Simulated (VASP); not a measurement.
# TbSe (F-43m) in VASP: single point with PBE+U

Aim: the single point of TbSe with PBE+U.

All numbers are computed with VASP 6.6.1; they aren't measurements. Logs are shortened: lines on timing, memory, paths and dates and some standing lists are left out, and cuts for length are marked.

**1. The cell of the first run**

Symmetry: F-43m, No. 216, cubic system. The conventional cell has a = 6.344 Å, b = 6.344 Å, c = 6.344 Å, α = 90.00°, β = 90.00°, γ = 90.00°. Within 3.6 Å of Tb (site symmetry -43m) lie 4 Se at 2.75 Å. Se (site symmetry -43m) has 4 Tb at 2.75 Å within 3.6 Å.

**2. Single point, PBE+U, collinear spin, ferromagnetic start**

File INCAR:

```
SYSTEM = TbSe
  ALGO = Normal
  EDIFF = 1E-6
  ENCUT = 600
  GGA = PE
  GGA_COMPAT = .FALSE.
  ISIF = 2
  ISMEAR = 0
  ISPIN = 2
  LASPH = .TRUE.
  LCHARG = .TRUE.
  LDAU = .TRUE.
  LDAUJ = 0 0
  LDAUL = 3 -1
  LDAUPRINT = 1
  LDAUTYPE = 2
  LDAUU = 6 0
  LELF = .TRUE.
  LMAXMIX = 6
  LORBIT = 11
  LREAL = .FALSE.
  LVHAR = .TRUE.
  LWAVE = .FALSE.
  MAGMOM = 6.76 -0.03
  NBANDS = 24
  NELM = 200
  PREC = Accurate
  SIGMA = 0.05
```

File KPOINTS:

```
k-points
0
G
  5 5 5
  0 0 0
```

File POSCAR:

```
TbSe
1.0
    0.0000000000      3.1718378800      3.1718378800
    3.1718378800      0.0000000000      3.1718378800
    3.1718378800      3.1718378800      0.0000000000
Tb Se
1 1
Direct
    0.0000000000      0.0000000000      0.0000000000
    0.2500000000      0.2500000000      0.2500000000
```

Potentials or basis: VASP PAW PBE potentials, release 64 (Tb, Se).

Run with:

```sh
> cat potpaw_PBE.64/Tb/POTCAR potpaw_PBE.64/Se/POTCAR > POTCAR
> mpirun -np 1 vasp_std > vasp.out
```

OUTCAR:

```text
SYSTEM = TbSe
   EDIFF = 1E-6
   ENCUT = 600
   GGA = PE
   ISIF = 2
   ISMEAR = 0
   ISPIN = 2
   LASPH = .TRUE.
   LORBIT = 11
   LREAL = .FALSE.
   NELM = 200
   PREC = Accurate

 ion  position               nearest neighbor table
   1  0.000  0.000  0.000-   2 2.75   2 2.75   2 2.75   2 2.75
   2  0.250  0.250  0.250-   1 2.75   1 2.75   1 2.75   1 2.75

  LATTYP: Found a face centered cubic cell.
 ALAT       =     6.3436757600

  Lattice vectors:

 A1 = (   0.0000000000,   3.1718378800,   3.1718378800)
 A2 = (   3.1718378800,   0.0000000000,   3.1718378800)
 A3 = (   3.1718378800,   3.1718378800,   0.0000000000)

Analysis of symmetry for initial positions (statically):
=====================================================================
 Subroutine PRICEL returns:
 Original cell was already a primitive cell.

 Routine SETGRP: Setting up the symmetry group for a
 face centered cubic supercell.

 Subroutine GETGRP returns: Found 24 space group operations
 (whereof 24 operations were pure point group operations)
 out of a pool of 48 trial point group operations.

The static configuration has the point symmetry T_d .

Analysis of symmetry for dynamics (positions and initial velocities):
=====================================================================
 Subroutine PRICEL returns:
 Original cell was already a primitive cell.

 Routine SETGRP: Setting up the symmetry group for a
 face centered cubic supercell.

 Subroutine GETGRP returns: Found 24 space group operations
 (whereof 24 operations were pure point group operations)
 out of a pool of 48 trial point group operations.

The dynamic configuration has the point symmetry T_d .

Analysis of structural, dynamic, and magnetic symmetry:
=====================================================================
 Subroutine PRICEL returns:
 Original cell was already a primitive cell.

 Routine SETGRP: Setting up the symmetry group for a
 face centered cubic supercell.

 Subroutine GETGRP returns: Found 24 space group operations
 (whereof 24 operations were pure point group operations)
 out of a pool of 48 trial point group operations.

The overall configuration has the point symmetry T_d .

 Subroutine INISYM returns: Found 24 space group operations
 (whereof 24 operations are pure point group operations),
 and found     1 'primitive' translations

----------------------------------------------------------------------------------------

                                     Primitive cell

  volume of cell :      63.8209

  direct lattice vectors                    reciprocal lattice vectors
     0.000000000  3.171837880  3.171837880    -0.157637313  0.157637313  0.157637313
     3.171837880  0.000000000  3.171837880     0.157637313 -0.157637313  0.157637313
     3.171837880  3.171837880  0.000000000     0.157637313  0.157637313 -0.157637313

  length of vectors
     4.485656148  4.485656148  4.485656148     0.273035835  0.273035835  0.273035835
[... 111 lines left out ...]

spin component  1

  0.9906 -0.0000 -0.0002  0.0000  0.0000  0.0000  0.0000
 -0.0000  0.9910 -0.0000 -0.0000 -0.0000  0.0000  0.0000
 -0.0002 -0.0000  0.9907 -0.0000  0.0000 -0.0000 -0.0000
  0.0000 -0.0000 -0.0000  0.9904 -0.0000 -0.0000 -0.0000
  0.0000 -0.0000  0.0000 -0.0000  0.9907 -0.0000  0.0002
  0.0000  0.0000 -0.0000 -0.0000 -0.0000  0.9909 -0.0000
  0.0000  0.0000 -0.0000 -0.0000  0.0002 -0.0000  0.9906

spin component  2

  0.2498 -0.0000  0.1919 -0.0000 -0.0000  0.0000 -0.0000
 -0.0000  0.0050  0.0000 -0.0000  0.0000 -0.0000  0.0000
  0.1919  0.0000  0.1508 -0.0000 -0.0000  0.0000 -0.0000
 -0.0000 -0.0000 -0.0000  0.3985  0.0000  0.0000  0.0000
 -0.0000  0.0000 -0.0000  0.0000  0.1508 -0.0000 -0.1919
  0.0000 -0.0000  0.0000  0.0000 -0.0000  0.0021  0.0000
 -0.0000  0.0000 -0.0000  0.0000 -0.1919  0.0000  0.2498

 occupancies and eigenvectors

  o =  0.0021  v =  0.0000  0.0000  0.0000  0.0000  0.0000  0.0000  0.0000  0.0000  0.0000 -0.0000  0.0000 -0.0000 -1.0000 -0.0000      0.0000  0.0000  0.0000  0.0000  0.0000  0.0000  0.0000  0.0000  0.0000  0.0000  0.0000  0.0000  0.0000  0.0000
  o =  0.0021  v =  0.0000  0.0000  0.0000  0.0000  0.0000  0.0000  0.0000  0.0000 -0.0000  0.0000 -0.0000  0.7906 -0.0000  0.6124      0.0000  0.0000  0.0000  0.0000  0.0000  0.0000  0.0000  0.0000  0.0000  0.0000  0.0000  0.0000  0.0000  0.0000
  o =  0.0021  v =  0.0000  0.0000  0.0000  0.0000  0.0000  0.0000  0.0000  0.6124  0.0000 -0.7906  0.0000  0.0000 -0.0000  0.0000      0.0000  0.0000  0.0000  0.0000  0.0000  0.0000  0.0000  0.0000  0.0000  0.0000  0.0000  0.0000  0.0000  0.0000
  o =  0.0050  v =  0.0000  0.0000  0.0000  0.0000  0.0000  0.0000  0.0000  0.0000  1.0000  0.0000 -0.0000  0.0000 -0.0000  0.0000      0.0000  0.0000  0.0000  0.0000  0.0000  0.0000  0.0000  0.0000  0.0000  0.0000  0.0000  0.0000  0.0000  0.0000
  o =  0.3985  v =  0.0000  0.0000  0.0000  0.0000  0.0000  0.0000  0.0000  0.0000 -0.0000 -0.0000 -1.0000  0.0003 -0.0000 -0.0004      0.0000  0.0000  0.0000  0.0000  0.0000  0.0000  0.0000  0.0000  0.0000  0.0000  0.0000  0.0000  0.0000  0.0000
  o =  0.3985  v =  0.0000  0.0000  0.0000  0.0000  0.0000  0.0000  0.0000 -0.7906  0.0000 -0.6124  0.0000  0.0000 -0.0000  0.0000      0.0000  0.0000  0.0000  0.0000  0.0000  0.0000  0.0000  0.0000  0.0000  0.0000  0.0000  0.0000  0.0000  0.0000
  o =  0.3985  v =  0.0000  0.0000  0.0000  0.0000  0.0000  0.0000  0.0000  0.0000 -0.0000  0.0000  0.0005  0.6124  0.0000 -0.7906      0.0000  0.0000  0.0000  0.0000  0.0000  0.0000  0.0000  0.0000  0.0000  0.0000  0.0000  0.0000  0.0000  0.0000
  o =  0.9904  v = -0.0046  0.0000 -0.0036 -0.0003 -0.6124 -0.0000  0.7906  0.0000  0.0000  0.0000  0.0000  0.0000  0.0000  0.0000      0.0000  0.0000  0.0000  0.0000  0.0000  0.0000  0.0000  0.0000  0.0000  0.0000  0.0000  0.0000  0.0000  0.0000
  o =  0.9904  v =  0.7906 -0.0000  0.6124 -0.0000 -0.0036 -0.0000  0.0046  0.0000  0.0000  0.0000  0.0000  0.0000  0.0000  0.0000      0.0000  0.0000  0.0000  0.0000  0.0000  0.0000  0.0000  0.0000  0.0000  0.0000  0.0000  0.0000  0.0000  0.0000
  o =  0.9904  v = -0.0000 -0.0000 -0.0000 -1.0000  0.0002 -0.0000 -0.0002  0.0000  0.0000  0.0000  0.0000  0.0000  0.0000  0.0000      0.0000  0.0000  0.0000  0.0000  0.0000  0.0000  0.0000  0.0000  0.0000  0.0000  0.0000  0.0000  0.0000  0.0000
  o =  0.9909  v =  0.6124  0.0000 -0.7906  0.0000 -0.0049 -0.0000 -0.0038  0.0000  0.0000  0.0000  0.0000  0.0000  0.0000  0.0000      0.0000  0.0000  0.0000  0.0000  0.0000  0.0000  0.0000  0.0000  0.0000  0.0000  0.0000  0.0000  0.0000  0.0000
  o =  0.9909  v = -0.0038  0.0000  0.0049  0.0000 -0.7906 -0.0001 -0.6124  0.0000  0.0000  0.0000  0.0000  0.0000  0.0000  0.0000      0.0000  0.0000  0.0000  0.0000  0.0000  0.0000  0.0000  0.0000  0.0000  0.0000  0.0000  0.0000  0.0000  0.0000
  o =  0.9909  v = -0.0000  0.0000  0.0000  0.0000  0.0000 -1.0000  0.0000  0.0000  0.0000  0.0000  0.0000  0.0000  0.0000  0.0000      0.0000  0.0000  0.0000  0.0000  0.0000  0.0000  0.0000  0.0000  0.0000  0.0000  0.0000  0.0000  0.0000  0.0000
  o =  0.9910  v =  0.0000 -1.0000 -0.0000  0.0000 -0.0000 -0.0000 -0.0000  0.0000  0.0000  0.0000  0.0000  0.0000  0.0000  0.0000      0.0000  0.0000  0.0000  0.0000  0.0000  0.0000  0.0000  0.0000  0.0000  0.0000  0.0000  0.0000  0.0000  0.0000

 number of electron      25.0000001 magnetization       6.4355359

 Free energy of the ion-electron system (eV)
  ---------------------------------------------------
  ext. energy  EPLUGINS =         0.00000000
  ---------------------------------------------------
  free energy    TOTEN  =       -13.16164650 eV

  energy without entropy =      -13.13672959  energy(sigma->0) =      -13.14918804

 E-fermi :   3.4935     XC(G=0):  -8.9295

 val. band max:        3.4861018427   @ k =   0.2000   0.2000   0.0000
 cond. band min:       3.5054003802   @ k =   0.4000   0.4000   0.0000
 fundamental gap:      0.0192985375
 Fermi energy:         3.4935323106

 spin component 1

 k-point     1 :       0.0000    0.0000    0.0000
  band No.  band energies     occupation
      1     -43.5886      1.00000
      2     -20.2491      1.00000
      3     -20.2491      1.00000
      4     -20.2491      1.00000
      5     -10.8717      1.00000
      6      -4.5485      1.00000
[... 259 lines left out ...]
     23      10.4606      0.00000
     24      11.5138      0.00000
 Fermi energy:         3.4935323106

 spin component 2

 k-point     1 :       0.0000    0.0000    0.0000
  band No.  band energies     occupation
      1     -40.9252      1.00000
      2     -18.2916      1.00000
      3     -18.2916      1.00000
      4     -18.2916      1.00000
      5     -10.8085      1.00000
      6      -0.7736      1.00000
[... 259 lines left out ...]
     23      11.3941      0.00000
     24      12.2014      0.00000

------------------------ aborting loop because EDIFF is reached ----------------------------------------

  FORCE on cell =-STRESS in cart. coord.  units (eV):
  Direction    XX          YY          ZZ          XY          YZ          ZX
  --------------------------------------------------------------------------------------
  -------------------------------------------------------------------------------------
  Total        1.7215394      1.7215394      1.7215394      0.0000000     -0.0000000      0.0000000
  in kB       43.2179938     43.2179938     43.2179938      0.0000000     -0.0000000      0.0000000
  external PRESSURE =      43.2179938 kB  Pullay stress =       0.0000000 kB

 VOLUME and BASIS-vectors are now :
 -----------------------------------------------------------------------------
  energy-cutoff  :      600.00
  volume of cell :       63.82
      direct lattice vectors                 reciprocal lattice vectors
     0.000000000  3.171837880  3.171837880    -0.157637313  0.157637313  0.157637313
     3.171837880  0.000000000  3.171837880     0.157637313 -0.157637313  0.157637313
     3.171837880  3.171837880  0.000000000     0.157637313  0.157637313 -0.157637313

 POSITION                                       TOTAL-FORCE (eV/Angst)
 -----------------------------------------------------------------------------------
      0.00000      0.00000      0.00000        -0.000000     -0.000000     -0.000000
      1.58592      1.58592      1.58592         0.000000      0.000000      0.000000
 -----------------------------------------------------------------------------------
    total drift:                                0.000000      0.000000     -0.000000

  FREE ENERGIE OF THE ION-ELECTRON SYSTEM (eV)
  ---------------------------------------------------
  free  energy   TOTEN  =       -13.1616464970 eV

  energy  without entropy=      -13.1367295917  energy(sigma->0) =      -13.14918804

 total charge

# of ion       s       p       d       f       tot
--------------------------------------------------
    1        2.036   5.645   0.520   8.135  16.335
    2        1.437   2.520   0.028   0.000   3.985
--------------------------------------------------
tot          3.473   8.165   0.548   8.135  20.320

 magnetization (x)

# of ion       s       p       d       f       tot
--------------------------------------------------
    1       -0.001  -0.047   0.193   5.725   5.869
    2       -0.006  -0.043   0.016   0.000  -0.033
--------------------------------------------------
tot         -0.007  -0.090   0.208   5.725   5.836
```

Wall time 3.6 min (1 thread of Intel Xeon (Emerald Rapids), shared host); peak memory 0.27 GiB.

What came out:

| Quantity | Value |
| --- | --- |
| Free energy | -13.1616 eV |
| Pressure | 4.3 GPa |
| Net moment | 6.44 μB per cell |
| Site moments | Tb +5.87; Se -0.03 μB |
| Valence electrons inside the program's atomic spheres | Tb 16.34; Se 3.98 |

Levels at points of the mesh, in eV from the Fermi level:
Spin up:
```csv
k point,band 14,band 15,band 16,band 17,band 18,band 19
"(0.00, 0.00, 0.00)",-4.41,-4.41,-0.81,1.22,1.22,4.32
```
Spin down:
```csv
k point,band 5,band 6,band 7,band 8,band 9,band 10,band 11,band 12,band 13,band 14
"(0.00, 0.00, 0.00)",-14.30,-4.27,-4.27,-4.27,-0.12,0.02,0.02,0.02,1.86,1.86
```

Eigenvalues of the final occupation matrices:
```tsv
site	spin	trace	eigenvalues
site 1 f	1	6.93	0.99 0.99 0.99 0.99 0.99 0.99 0.99
site 1 f	2	1.21	0.00 0.00 0.00 0.01 0.40 0.40 0.40
```

Caveat: the magnetic or orbital state may not be the lowest; the cell stands under pressure; spin-orbit coupling is left out, which moves the levels of the heavy elements.
